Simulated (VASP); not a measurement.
# SrCa (Pm-3m) in VASP: notebook

SrCa is run at these levels: PBEsol; tasks: single point, relaxation of cell and atoms.

All numbers are computed with VASP 6.6.1; they aren't measurements. Logs are shortened: lines on timing, memory, paths and dates and some standing lists are left out, and cuts for length are marked.

### 1 The cell of the first run

It takes space group Pm-3m (No. 221, cubic). Conventional cell: a = 4.475 Å, b = 4.475 Å, c = 4.475 Å, α = 90.00°, β = 90.00°, γ = 90.00°. Within 5.1 Å of Ca (site symmetry m-3m) lie 8 Sr at 3.88 Å and 6 Ca at 4.47 Å. Sr (site symmetry m-3m) has 8 Ca at 3.88 Å and 6 Sr at 4.47 Å within 5.1 Å.

### 2 Single point, PBEsol

File INCAR:

```
SYSTEM = SrCa
ALGO = Normal
EDIFF = 1E-6
ENCUT = 520
GGA = PS
ISIF = 2
ISMEAR = 0
LASPH = .True.
LCHARG = .True.
LELF = .True.
LREAL = .False.
LVHAR = .True.
LWAVE = .False.
NBANDS = 17
NELM = 60
PREC = Accurate
SIGMA = 0.05
```

File KPOINTS:

```
k-points
0
Gamma
  5 5 5
  0 0 0
```

File POSCAR:

```
SrCa
1.0
    4.4748673716      0.0000000000      0.0000000000
    0.0000000000      4.4748673716      0.0000000000
    0.0000000000      0.0000000000      4.4748673716
Ca Sr
1 1
Direct
    0.0000000000      0.0000000000      0.0000000000
    0.5000000000      0.5000000000      0.5000000000
```

Potentials or basis: VASP PAW PBE potentials, release 64 (Ca_sv, Sr_sv).

The run is started by

```console
$ cat potpaw_PBE.64/Ca_sv/POTCAR potpaw_PBE.64/Sr_sv/POTCAR > POTCAR
$ mpirun -np 1 vasp_std > vasp.out
```

OUTCAR:

```text
SYSTEM = SrCa
   EDIFF = 1E-6
   ENCUT = 520
   GGA = PS
   ISIF = 2
   ISMEAR = 0
   LASPH = .True.
   LREAL = .False.
   NELM = 60
   PREC = Accurate

 ion  position               nearest neighbor table
   1  0.000  0.000  0.000-   2 3.88   2 3.88   2 3.88   2 3.88   2 3.88   2 3.88   2 3.88   2 3.88

   2  0.500  0.500  0.500-   1 3.88   1 3.88   1 3.88   1 3.88   1 3.88   1 3.88   1 3.88   1 3.88

  LATTYP: Found a simple cubic cell.
 ALAT       =     4.4748673716

  Lattice vectors:

 A1 = (   4.4748673716,   0.0000000000,   0.0000000000)
 A2 = (   0.0000000000,   4.4748673716,   0.0000000000)
 A3 = (   0.0000000000,   0.0000000000,   4.4748673716)

Analysis of symmetry for initial positions (statically):
=====================================================================
 Subroutine PRICEL returns:
 Original cell was already a primitive cell.

 Routine SETGRP: Setting up the symmetry group for a
 simple cubic supercell.

 Subroutine GETGRP returns: Found 48 space group operations
 (whereof 48 operations were pure point group operations)
 out of a pool of 48 trial point group operations.

The static configuration has the point symmetry O_h .

Analysis of symmetry for dynamics (positions and initial velocities):
=====================================================================
 Subroutine PRICEL returns:
 Original cell was already a primitive cell.

 Routine SETGRP: Setting up the symmetry group for a
 simple cubic supercell.

 Subroutine GETGRP returns: Found 48 space group operations
 (whereof 48 operations were pure point group operations)
 out of a pool of 48 trial point group operations.

The dynamic configuration has the point symmetry O_h .

 Subroutine INISYM returns: Found 48 space group operations
 (whereof 48 operations are pure point group operations),
 and found     1 'primitive' translations

----------------------------------------------------------------------------------------

                                     Primitive cell

  volume of cell :      89.6067

  direct lattice vectors                    reciprocal lattice vectors
     4.474867372  0.000000000  0.000000000     0.223470310  0.000000000  0.000000000
     0.000000000  4.474867372  0.000000000     0.000000000  0.223470310  0.000000000
     0.000000000  0.000000000  4.474867372     0.000000000  0.000000000  0.223470310

  length of vectors
     4.474867372  4.474867372  4.474867372     0.223470310  0.223470310  0.223470310

  position of ions in fractional coordinates (direct lattice)
     0.000000000  0.000000000  0.000000000
     0.500000000  0.500000000  0.500000000

  ion indices of the primitive-cell ions
   primitive index   ion index
                 1           1
                 2           2

----------------------------------------------------------------------------------------

 KPOINTS: k-points

Automatic generation of k-mesh.
 Grid dimensions read from file:
 generate k-points for:    5    5    5

 Generating k-lattice:

  Cartesian coordinates                     Fractional coordinates (reciprocal lattice)
     0.044694062  0.000000000  0.000000000     0.200000000  0.000000000  0.000000000
     0.000000000  0.044694062  0.000000000     0.000000000  0.200000000  0.000000000
     0.000000000  0.000000000  0.044694062     0.000000000  0.000000000  0.200000000

  Length of vectors
     0.044694062  0.044694062  0.044694062

  Shift w.r.t. Gamma in fractional coordinates (k-lattice)
     0.000000000  0.000000000  0.000000000

 Subroutine IBZKPT returns following result:
 ===========================================

 Found     10 irreducible k-points:

 Following reciprocal coordinates:
            Coordinates               Weight
  0.000000  0.000000  0.000000      1.000000
  0.200000  0.000000  0.000000      6.000000
  0.400000  0.000000  0.000000      6.000000
  0.200000  0.200000  0.000000     12.000000
  0.400000  0.200000  0.000000     24.000000
  0.400000  0.400000  0.000000     12.000000
  0.200000  0.200000  0.200000      8.000000
  0.400000  0.200000  0.200000     24.000000
  0.400000  0.400000  0.200000     24.000000
  0.400000  0.400000  0.400000      8.000000
   k-points           NKPTS =     10   k-points in BZ     NKDIM =     10   number of bands    NBANDS=     17
   number of dos      NEDOS =    301   number of ions     NIONS =      2
   total plane-waves  NPLWV =  46656
   dimension x,y,z NGX =    36 NGY =   36 NGZ =   36
   dimension x,y,z NGXF=    72 NGYF=   72 NGZF=   72
   ions per type =               1   1
   NGX,Y,Z   is equivalent  to a cutoff of  13.37, 13.37, 13.37 a.u.
   NGXF,Y,Z  is equivalent  to a cutoff of  26.75, 26.75, 26.75 a.u.
 SYSTEM =  SrCa
   PREC   = accura    normal or accurate (medium, high low for compatibility)
   ISTART =      0    job   : 0-new  1-cont  2-samecut
   ICHARG =      2    charge: 1-file 2-atom 10-const
   ISPIN  =      1    spin polarized calculation?
   LNONCOLLINEAR =      F non collinear calculations
   LSORBIT =      F    spin-orbit coupling
   LASPH  =      T    aspherical Exc in radial PAW
   ENCUT  =  520.0 eV  38.22 Ry    6.18 a.u.   8.32  8.32  8.32*2*pi/ulx,y,z
   NELM   =     60;   NELMIN=  2; NELMDL= -5     # of ELM steps
   EDIFF  = 0.1E-05   stopping-criterion for ELM
   LREAL  =      F    real-space projection
   EDIFFG = 0.1E-04   stopping-criterion for IOM
   NSW    =      0    number of steps for IOM
   IBRION =     -1    ionic relax: 0-MD 1-quasi-New 2-CG
   NFREE  =      0    steps in history (QN), initial steepest desc. (CG)
   ISIF   =      2    stress and relaxation
   ISYM   =      2    0-nonsym 1-usesym 2-fastsym
   POTIM  = 0.5000    time-step for ionic-motion
   TEBEG  =    0.0;   TEEND  =   0.0 temperature during run
   PSTRESS=    0.0 pullay stress
   NELECT =      20.0000    total number of electrons
   NUPDOWN=      -1.0000    fix difference up-down
   EMIN   =  10.00;   EMAX   =-10.00  energy-range for DOS
   EFERMI =   0.00;   METHOD = LEGACY
   ISMEAR =     0;   SIGMA  =   0.05  broadening in eV -4-tet -1-fermi 0-gaus
   EFERMI_NEDOS =   21; number of points for ismear=-14 and -15
   IALGO  =     38    algorithm
   IMIX   =      4    mixing-type and parameters
     AMIX     =   0.40;   BMIX     =  1.00
     AMIX_MAG =   1.60;   BMIX_MAG =  1.00
  volume/ion in A,a.u.               =      44.80       302.35
  Fermi-wavevector in a.u.,A,eV,Ry     =   0.993050  1.876593 13.417375  0.986149
  Thomas-Fermi vector in A             =   2.124905
   LORBIT       =      0    0 simple, 1 ext, 2 COOP (PROOUT), +10 PAW based schemes
   GGA     = PS    functional components
   LHFCALC =     F    Hartree Fock is set to
   AEXX    =    0.0000 exact exchange contribution
   IVDW    =     0    specifies the selected vdW correction
   LEPSILON=     F    determine dielectric tensor
   LRPA    =     F    only Hartree local field effects (RPA)
 non-spin polarized calculation
 Gauss-broadening in eV      SIGMA  =   0.05
  energy-cutoff  :      520.00
  volume of cell :       89.61
 maximum number of plane-waves:      2469
 NGX is ok and might be reduce to    36
   NGX = 17   NGY = 17   NGZ = 17

 number of electron      20.0000000 magnetization

 Free energy of the ion-electron system (eV)
  ---------------------------------------------------
  ext. energy  EPLUGINS =         0.00000000
  ---------------------------------------------------
  free energy    TOTEN  =        -3.92880954 eV

  energy without entropy =       -3.92535291  energy(sigma->0) =       -3.92708122

 E-fermi :   2.0387     XC(G=0):  -7.8555

 val. band max:        1.9606631548   @ k =   0.2000   0.2000   0.0000
 cond. band min:       2.0779697081   @ k =   0.2000   0.2000   0.2000
 fundamental gap:      0.1173065533
 Fermi energy:         2.0386775273

 k-point     1 :       0.0000    0.0000    0.0000
  band No.  band energies     occupation
      1     -39.9235      2.00000
      2     -34.1449      2.00000
      3     -20.9888      2.00000
      4     -20.9888      2.00000
      5     -20.9888      2.00000
      6     -16.1413      2.00000
[... 9 lines left out ...]
     16       5.6263      0.00000
     17       6.0209      0.00000

 k-point     2 :       0.2000    0.0000    0.0000
  band No.  band energies     occupation
      1     -39.9232      2.00000
      2     -34.1440      2.00000
      3     -20.9946      2.00000
      4     -20.9880      2.00000
      5     -20.9880      2.00000
      6     -16.1673      2.00000
[... 9 lines left out ...]
     16       5.1477      0.00000
     17       5.1860      0.00000

 k-point     3 :       0.4000    0.0000    0.0000
  band No.  band energies     occupation
      1     -39.9228      2.00000
      2     -34.1426      2.00000
      3     -21.0041      2.00000
      4     -20.9868      2.00000
      5     -20.9868      2.00000
      6     -16.2089      2.00000
[... 9 lines left out ...]
     16       4.4211      0.00000
     17       4.8633      0.00000

 k-point     4 :       0.2000    0.2000    0.0000
  band No.  band energies     occupation
      1     -39.9230      2.00000
      2     -34.1431      2.00000
      3     -20.9946      2.00000
      4     -20.9937      2.00000
      5     -20.9873      2.00000
      6     -16.1668      2.00000
[... 9 lines left out ...]
     16       5.0825      0.00000
     17       5.3340      0.00000

 k-point     5 :       0.4000    0.2000    0.0000
  band No.  band energies     occupation
      1     -39.9226      2.00000
      2     -34.1417      2.00000
      3     -21.0041      2.00000
      4     -20.9933      2.00000
      5     -20.9862      2.00000
      6     -16.2047      2.00000
[... 9 lines left out ...]
     16       4.9318      0.00000
     17       5.4549      0.00000

 k-point     6 :       0.4000    0.4000    0.0000
  band No.  band energies     occupation
      1     -39.9222      2.00000
      2     -34.1403      2.00000
      3     -21.0041      2.00000
      4     -21.0037      2.00000
      5     -20.9853      2.00000
      6     -16.1988      2.00000
[... 9 lines left out ...]
     16       5.4651      0.00000
     17       5.6293      0.00000

 k-point     7 :       0.2000    0.2000    0.2000
  band No.  band energies     occupation
      1     -39.9227      2.00000
      2     -34.1423      2.00000
      3     -20.9937      2.00000
      4     -20.9937      2.00000
      5     -20.9932      2.00000
      6     -16.1648      2.00000
[... 9 lines left out ...]
     16       5.4126      0.00000
     17       5.4237      0.00000

 k-point     8 :       0.4000    0.2000    0.2000
  band No.  band energies     occupation
      1     -39.9223      2.00000
      2     -34.1408      2.00000
      3     -21.0036      2.00000
      4     -20.9929      2.00000
      5     -20.9924      2.00000
      6     -16.2016      2.00000
[... 9 lines left out ...]
     16       5.3030      0.00000
     17       5.3385      0.00000

 k-point     9 :       0.4000    0.4000    0.2000
  band No.  band energies     occupation
      1     -39.9220      2.00000
      2     -34.1394      2.00000
      3     -21.0030      2.00000
      4     -21.0029      2.00000
      5     -20.9915      2.00000
      6     -16.1968      2.00000
[... 9 lines left out ...]
     16       5.4732      0.00000
     17       5.8949      0.00000

 k-point    10 :       0.4000    0.4000    0.4000
  band No.  band energies     occupation
      1     -39.9216      2.00000
      2     -34.1380      2.00000
      3     -21.0017      2.00000
      4     -21.0014      2.00000
      5     -21.0014      2.00000
      6     -16.1940      2.00000
[... 9 lines left out ...]
     16       5.4844      0.00000
     17       5.7315      0.00000

------------------------ aborting loop because EDIFF is reached ----------------------------------------

  FORCE on cell =-STRESS in cart. coord.  units (eV):
  Direction    XX          YY          ZZ          XY          YZ          ZX
  --------------------------------------------------------------------------------------
  -------------------------------------------------------------------------------------
  Total       -0.0001205     -0.0001205     -0.0001205     -0.0000000     -0.0000000      0.0000000
  in kB       -0.0021547     -0.0021547     -0.0021547     -0.0000000     -0.0000000      0.0000000
  external PRESSURE =      -0.0021547 kB  Pullay stress =       0.0000000 kB

 VOLUME and BASIS-vectors are now :
 -----------------------------------------------------------------------------
  energy-cutoff  :      520.00
  volume of cell :       89.61
      direct lattice vectors                 reciprocal lattice vectors
     4.474867372  0.000000000  0.000000000     0.223470310  0.000000000  0.000000000
     0.000000000  4.474867372  0.000000000     0.000000000  0.223470310  0.000000000
     0.000000000  0.000000000  4.474867372     0.000000000  0.000000000  0.223470310

 POSITION                                       TOTAL-FORCE (eV/Angst)
 -----------------------------------------------------------------------------------
      0.00000      0.00000      0.00000         0.000000      0.000000      0.000000
      2.23743      2.23743      2.23743         0.000000      0.000000      0.000000
 -----------------------------------------------------------------------------------
    total drift:                                0.000000      0.000000      0.000000

  FREE ENERGIE OF THE ION-ELECTRON SYSTEM (eV)
  ---------------------------------------------------
  free  energy   TOTEN  =        -3.9288095376 eV

  energy  without entropy=       -3.9253529055  energy(sigma->0) =       -3.92708122
```

Wall time 7.1 s (1 thread of Intel Xeon 6975P-C (Granite Rapids), shared host); peak memory 0.2 GiB.

Results:

- Free energy: -3.9288 eV
- Pressure: 0.0 GPa
- Band gap on the k mesh: zero (band 10 reaches 2.11 eV, above the bottom of band 11 at 1.84 eV)

Caveat: the PAW data sets were made with another functional, which shifts forces and pressure a little.

### 3 Single point, PBEsol

This run uses another cell than the first one, of 45.25 Å³/atom, 1.010 times its volume.

File INCAR:

```
SYSTEM = SrCa
PREC = Accurate
ENCUT = 520
EDIFF = 1E-6
ISMEAR = 0
SIGMA = 0.05
LREAL = .FALSE.
LASPH = .TRUE.
NELM = 100
ALGO = Normal
ISIF = 2
LWAVE = .FALSE.
LCHARG = .FALSE.
GGA = PS
NBANDS = 17
```

File KPOINTS:

```
Automatic mesh
0
G
  5 5 5
  0 0 0
```

File POSCAR:

```
SrCa
1.0
    4.4897341499      0.0000000000      0.0000000000
    0.0000000000      4.4897341499      0.0000000000
    0.0000000000      0.0000000000      4.4897341499
Ca Sr
1 1
Direct
    0.0000000000      0.0000000000      0.0000000000
    0.5000000000      0.5000000000      0.5000000000
```

Potentials or basis: VASP PAW PBE potentials, release 64 (Ca_sv, Sr_sv).

The run is started by

```console
$ cat potpaw_PBE.64/Ca_sv/POTCAR potpaw_PBE.64/Sr_sv/POTCAR > POTCAR
$ mpirun -np 1 vasp_std > vasp.out
```

It took 8.6 s on 1 thread of Intel Xeon 6975P-C (Granite Rapids), shared host; peak memory 0.2 GiB.

The run converged. Its results:

| Property | Result |
| --- | --- |
| Free energy | -3.9285 eV |
| Pressure | -0.2 GPa |
| Band gap on the k mesh | zero (band 10 reaches 2.07 eV, above the bottom of band 11 at 1.81 eV) |

Levels at points of the mesh, in eV from the Fermi level:
```
           k point  band 6  band 7  band 8  band 9  band 10  band 11  band 12  band 13  band 14  band 15
(0.00, 0.00, 0.00)  -18.20  -18.20  -18.20   -4.02    -0.19    -0.19     2.28     2.28     2.28     3.56
```

Caveat: the PAW data sets were made with another functional, which shifts forces and pressure a little.

(Continued in part 2 of 2.)
